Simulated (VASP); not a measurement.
VASP runs on Sr (fcc) share one base input (PBE GGA, plane waves, VASP's PBE PAW potentials (set 64)) and change the settings named in each case.

INCAR:
```
LMAXMIX = 4   ! l cut-off of mixed one-centre charges
LCHARG = F
GGA = PE   ! PBE
ISIF = 2   ! forces and stress, cell fixed
PREC = Accurate
LREAL = F
SIGMA = 0.1   ! width (eV)
LASPH = T   ! aspherical one-centre terms
SYSTEM = Sr
ENCUT = 400   ! plane-wave cut-off (eV)
LWAVE = F
ALGO = Normal   ! blocked Davidson
EDIFF = 1E-6   ! SCF stop (eV)
NELM = 100
ISMEAR = 1
```

File POSCAR:
```
Sr
1
    0.0000000000     3.0294630000     2.9769900000
    3.1173090000     0.0000000000     2.9769900000
    3.1173090000     3.0294630000     0.0000000000
Sr
1
Direct
  0.0000000000   0.0000000000   0.0000000000
```

**KPOINTS**
```
Automatic mesh
0
Gamma
9 9 9
0 0 0
```

POTCAR, in this order: Sr_sv (PBE.64 set). Program: vasp_std.

| change | E(σ→0) (eV/atom) | −TS (eV) | irreducible k-points |
|---|---|---|---|
| base run | -1.6311 | 0.0000 | 125 |
| KPOINTS 4×4×4 Monkhorst-Pack mesh | -1.6363 | 0.0025 | 32 |
| KPOINTS 7×7×7 Monkhorst-Pack mesh | -1.6340 | -0.0038 | 64 |
| KPOINTS 8×8×8 Monkhorst-Pack mesh | -1.6337 | -0.0015 | 256 |
| KPOINTS 9×9×9 Monkhorst-Pack mesh | -1.6311 | 0.0000 | 125 |

Left out are runs that ran out of time, are held back, or changed the cell or the kind of run, fixed moments of cells without a moment, rows past the twelfth, gaps on odd meshes, pressures of charged cells and columns that move by less than the noise.

The compound is Sr in the fcc structure. The cell was not relaxed at this level, it is distorted from the ideal structure.
